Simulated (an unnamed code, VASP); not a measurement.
# SiTe2 in two plane-wave programs, part 2 of 2

Wanted: the spread between two codes on one cell, functional and k mesh. The cell is taken from a series of runs on this material, whose earlier steps may have relaxed, scaled, displaced or heated it; both programs get it as it stands.

VASP 6.6.1 and the unnamed code.

So far: The structure; VASP: zone-centre phonons, PBE.

**3. The unnamed code: zone-centre phonons, PBE**

Level of this step: the unnamed code beside VASP: Kohn-Sham DFT, plane waves, PBE (unnamed code).

The unnamed code runs on its PAW soft_1 files.

The same cell, functional, mesh and smearing now go to the unnamed code, which takes its cutoff from its data sets.

Contents of input.yaml:

```yaml
crystal:
  lattice:
    - [3.57804124, 0.0, 0.0]
    - [-1.78902062, 3.222621594, 0.0]
    - [0.0, 0.0, 31.0]
  atoms:
    - { symbol: Si, position: [0.3382794928, 0.6765589855, 0.3225806452] }
    - { symbol: Te, position: [0.6641935869, 0.3283871738, 0.3834359424] }
    - { symbol: Te, position: [0.6641935869, 0.3283871738, 0.261725348] }
  periodic: [true, true, false]
kpoints:
  mp_grid: { grid: [15, 15, 1] }
hamiltonian:
  xc: pbe
  pseudopotentials: { kind: paw, paw: { folder: soft_1 } }
scf:
  occupations: { method: methfessel_paxton, width: 0.2 }
output:
  eigenvalues: true
phonons:
  method: dfpt
```

The run is started by

```console
dft run input.yaml --threads 4 --pin off --max-ram 16384MiB --backend cpu --events-out ev --progress --plain --runs-dir out
```

Numbers of over 12 decimals in the logs are rounded to 6 here.

Log:

```text
Warning: crystal.symmetry: narrowed to the stabiliser of the run's FFT grids — unitary ops 4 → 2. A phonons.method: dfpt run fills in the rows of the dynamical matrix that it does not solve by its symmetry operations, which is exact only for operations that map its FFT grids onto themselves: filled in by any other, the frequencies could depend on the order in which like atoms are typed, or, by more than the grids' own error, on where the crystal sits among the grids' points. Excluded: 2 operations. The run can therefore solve more perturbations, solve them on more k-points, or both, and cost more. [rest of the remark cut]
Engine: dft, aarch64-unknown-linux-gnu
Pseudopotentials: kind: paw
Pseudopotential: Si, paw, valence charge 4, recommended cutoff 420 eV (normal), soft_1/Si.paw
Pseudopotential: Te, paw, valence charge 16, recommended cutoff 420 eV (normal), soft_1/Te.paw
Functional definition: PBE
  parameter kappa = 0.804
  parameter beta = 0.066725
  exchange = pbe_x(kappa = kappa, mu = beta*pi^2/3)
  correlation = pbe_c(beta = beta)
Crystal: 3 atoms, lattice volume = 357.451 Å³
Basis set: ecut = 420 eV, 6933 PW (Γ), exchange–correlation on 60×60×432 points (8 copies of the dense FFT grid, shifted against one another)
Bands: 22, of which v1, the nominal top of the filled ones, is band 18 counted from 1 (17 counted from 0)
Symmetry: 4 space group operations
k-points: 64 of 225 (irreducible under 2 space group operations, time reversal used)
Non-local potential: Si, projectors of the file, l = 0: 2, l = 1: 2, l = 2: 1
Non-local potential: Te, projectors of the file, l = 0: 2, l = 1: 2, l = 2: 2, l = 3: 1
PAW form: soft (Blöchl's): semilocal exchange-correlation on the pseudo side does not see the compensation charge
PAW one-centre angular grid: Si, 110 points (default); XC on 64 Gauss nodes
PAW one-centre angular grid: Te, 590 points (default); XC on 64 Gauss nodes
Initial density: superposition of atomic densities (neutral atoms: chi_scale 0, normalization atom)
Initial wavefunctions: pseudopotential atomic-orbital guess
Functional: x = pbe(κ = 0.804, μ = 0.219515), c = pbe(β = 0.066725)
iter 1 solved again at ethr=1.31e-3 eV; its pass at ethr=3.10e-3 eV (dr2=4.71e-1 eV) is discarded
SCF iter   1: F=—  HF=-14595.090617 eV  |F-HF|=—  |Δ(HF+E_count)|=         —  Δρ=8.25e-3  dr2=4.89e-1  ethr=1.31e-3  ⟨swp⟩=1.5  Hψ=13100  notcnv=0
preconditioner: auto → LDOS  [metal: Δε(μ)=0.021 eV  Ē_g=7.822 eV  σ=0.200 eV  W_gap=0.09  n_scr=18 (ndim 8)  ℏωp=7.9 eV  f_vac=0.733  D(μ)=1.89/eV (n_scr^D=8)  β→1.0]
SCF iter   2: F=—  HF=-14595.020779 eV  |F-HF|=—  |Δ(HF+E_count)|=   6.98e-2  S|Δr|=    0.00e0  Δρ=2.46e-3  dr2=6.51e-2  ethr=1.31e-3  ⟨swp⟩=3.5  Hψ=2846  notcnv=0  defer=2
SCF iter   3: F=—  HF=-14595.016484 eV  |F-HF|=—  |Δ(HF+E_count)|=   4.30e-3  S|Δr|=    0.00e0  Δρ=1.17e-3  dr2=1.34e-2  ethr=1.81e-4  ⟨swp⟩=3.5  Hψ=3606  notcnv=0  defer=8
SCF iter   4: F=—  HF=-14595.013902 eV  |F-HF|=—  |Δ(HF+E_count)|=   2.58e-3  S|Δr|=    0.00e0  Δρ=2.31e-4  dr2=7.46e-4  ethr=3.73e-5  ⟨swp⟩=3.4  Hψ=2972  notcnv=0  defer=8
SCF iter   5: F=—  HF=-14595.013782 eV  |F-HF|=—  |Δ(HF+E_count)|=   1.20e-4  S|Δr|=    0.00e0  Δρ=4.56e-5  dr2=2.16e-5  ethr=2.07e-6  ⟨swp⟩=3.6  Hψ=2741  notcnv=0  defer=8
SCF iter   6: F=—  HF=-14595.013779 eV  |F-HF|=—  |Δ(HF+E_count)|=   2.61e-6  S|Δr|=    0.00e0  Δρ=9.39e-6  dr2=4.49e-7  ethr=6.00e-8  ⟨swp⟩=3.4  Hψ=3126  notcnv=0  defer=8
SCF iter   7: F=—  HF=-14595.013775 eV  |F-HF|=—  |Δ(HF+E_count)|=   4.01e-6  S|Δr|=    0.00e0  Δρ=2.36e-6  dr2=2.65e-8  ethr=1.25e-9  ⟨swp⟩=3.4  Hψ=3167  notcnv=0  defer=8
SCF iter   8: F=—  HF=-14595.013775 eV  |F-HF|=—  |Δ(HF+E_count)|=   4.13e-8  S|Δr|=    0.00e0  Δρ=6.20e-7  dr2=1.19e-9  ethr=7.36e-11  ⟨swp⟩=3.0  Hψ=3015  notcnv=0  defer=8
SCF iter   9: F=—  HF=-14595.013775 eV  |F-HF|=—  |Δ(HF+E_count)|=   4.29e-9  S|Δr|=    0.00e0  Δρ=2.56e-7  dr2=2.51e-10  ethr=3.30e-12  ⟨swp⟩=3.3  Hψ=3207  notcnv=0  defer=8
SCF iter  10: F=-14595.013775 eV  HF=-14595.013775 eV  |F-HF|=1.67e-10  |Δ(HF+E_count)|=  9.95e-10  S|Δr|=    0.00e0  Δρ=4.33e-8  dr2=7.13e-12  ethr=1.00e-12  ⟨swp⟩=15.2  Hψ=13776  notcnv=0
SCF 1 converged in 10 iterations: F = -14595.013775 eV  dr2 = 7.13e-12
  greatest PAW one-centre occupation: 0.998 electrons in one spin orbital (limit 2), on the Te atom at site 1 (counted from 0), in its partial waves of l = 2
DFPT response loops at Γ: preconditioner auto → none (partly filled bands, converged f_vac=0.737); β = 0.50; Broyden in place of MSR1
SCF converged after 10 iterations
Stability not checked: this state was not tested for a lower state beside it, because cold or Methfessel-Paxton smearing, or corrected tetrahedra, fill the levels in a way that the test cannot read (fill_not_monotonic; see scf.lower_state_search)
Free energy (F): -14595.013775 eV
Harris-Foulkes:  -14595.013775 eV  (|F-HF|=1.67e-10)
Internal energy: -14595.018217 eV  (E = F + TS)
E sigma→0 (E₀):  -14595.014886 eV
Entropy (-TS):   0.004442 eV (1.481 meV/atom)
Fermi energy:    -5.018557 eV
--- Per-component energies (eV) ---
  E_band       = -993.310677
  E_kinetic    = 381.597975
  E_local      = -60491.098859  (includes V_loc(G=0)·N_el)
  E_nonlocal   = 152.206303
  E_hartree    = 30001.364419
  E_xc         = -300.266206
  E_vxc        = -249.937977  (∫ρ·V_xc dr)
  E_paw        = -9850.924825  (= ΣΔE_a)
  E_vpaw       = -788.806856  (= ΣTr[D̂ρ^β])
  E_aug_tail   = 0.000218  (compensation charges beyond the density's cutoff)
  E_ewald      = 25512.102758
  E_smearing   = 0.004442  (= −TS)
  E_closure    = 0.000000  (closes the sum)
  Σ components = -14595.013775   (vs F -14595.013775, Δ=0.00e0)
--- Band table (eV; the first three rows and the last of 64) ---
  k-point 0: bands = [... 14 lower, -4.9278, -4.4370, -3.8561, -3.6915, -3.3147, -1.7048 (-1.7048°), -1.5476, -0.9725]
  k-point 1: bands = [... 14 lower, -5.6246, -4.5799, -4.1766, -3.4797, -3.4032, -1.8199 (-1.8199°), -1.4073, -0.7901]
  k-point 2: bands = [... 14 lower, -6.7510, -5.1832, -4.9181, -3.6349, -3.2739, -2.0812, -1.1039, -0.5166]
  k-point 63: bands = [... 14 lower, -8.7845, -8.4012, -6.6902, -5.7342, -4.8541, -2.7079, -0.9807, -0.9526]
  ° read free of the cell's end (the report's vacuum.weakly_bound_levels)
--- Phonons (Γ-DFPT): 9 representative perturbations + reference, on 64 of 225 k-points (Σ response iterations 34) ---
  ASR residual: 8.589e-5 → 0.000e0 eV/Å²; symmetrization residual: 8.382e-6 eV/Å²
  The last average, over the group as it would stand without the narrowing to the FFT grids, took up to 1.742e-6 eV/Å² of the zone centre's force constants
  ASR residual per site (eV/Å²): 4.55e-5 8.59e-5 8.50e-5
  Γ frequencies (cm⁻¹): 0.00 0.00 0.00 40.47 44.39 114.46 131.48 147.56 153.87
  non-analytic LO–TO correction: not included (Born effective charges unavailable; polar crystals: no LO–TO splitting at Γ)
```

It took 2 min on 4 threads of Arm Neoverse V2, shared host; peak memory 1.9 GiB.

**4. Side by side**

Known differences besides the potentials themselves: the unnamed code cuts the interaction across the vacuum, VASP repeats the sheet without a dipole correction; the data sets hold 36 valence electrons in the unnamed code (on its PAW soft_1 files) and 16 in VASP; the cutoff is 420 eV in the unnamed code and 500 eV in VASP. Total energies have different zeros and are not compared.

Compared:

| quantity | unnamed code | VASP | difference |
| --- | --- | --- | --- |
| optical mode 1 (cm⁻¹) | 40.5 | 40.1 | +0.3 |
| optical mode 2 (cm⁻¹) | 44.4 | 44.5 | -0.1 |
| optical mode 3 (cm⁻¹) | 114.5 | 114.4 | +0.02 % |
| optical mode 4 (cm⁻¹) | 131.5 | 133.8 | -1.75 % |
| optical mode 5 (cm⁻¹) | 147.6 | 148.4 | -0.54 % |
| optical mode 6 (cm⁻¹) | 153.9 | 154.9 | -0.66 % |

Modes are paired by rising frequency, not by their patterns, so a pair may set unlike modes beside each other; they are those without the splitting of longitudinal modes. Where the cell holds vacuum, a pressure given here is an average over it and none of the material.

**5. What came out**

```
r.m.s. difference of the optical zone-centre modes, each program's sorted by frequency (zone-centre phonons, PBE) : 1.1 cm⁻¹
difference in optical mode 4 (zone-centre phonons, PBE)                                                           : -1.7 %
```

In words: The r.m.s. difference of the optical zone-centre modes, each program's sorted by frequency is 1.1 cm⁻¹ (zone-centre phonons, PBE). The data sets hold unlike numbers of valence electrons (36 in the unnamed code and 16 in VASP), so part of the differences may come from the potentials. Among the rows given in per cent, the largest difference of the zone-centre phonons, PBE pair is in optical mode 4, -1.7 %. Such differences can come from data sets, numerical settings and the points named under the comparisons, not from the functional's error against experiment.

[Lines on the potential files, build, host, timing and source positions are cut from VASP's logs without a mark.]

[Logs are printed without paths, hosts, clocks, repeated set-up lines and the standing remarks that a program may print on its own settings, such as how far it seeks lower states.]

[Hosts, paths, dates, database ids (printed as entryN), source tags and the programs' standing remarks are cut or masked in the printed files.]

[VASP runs that did not converge can be left out without a line of their own.]
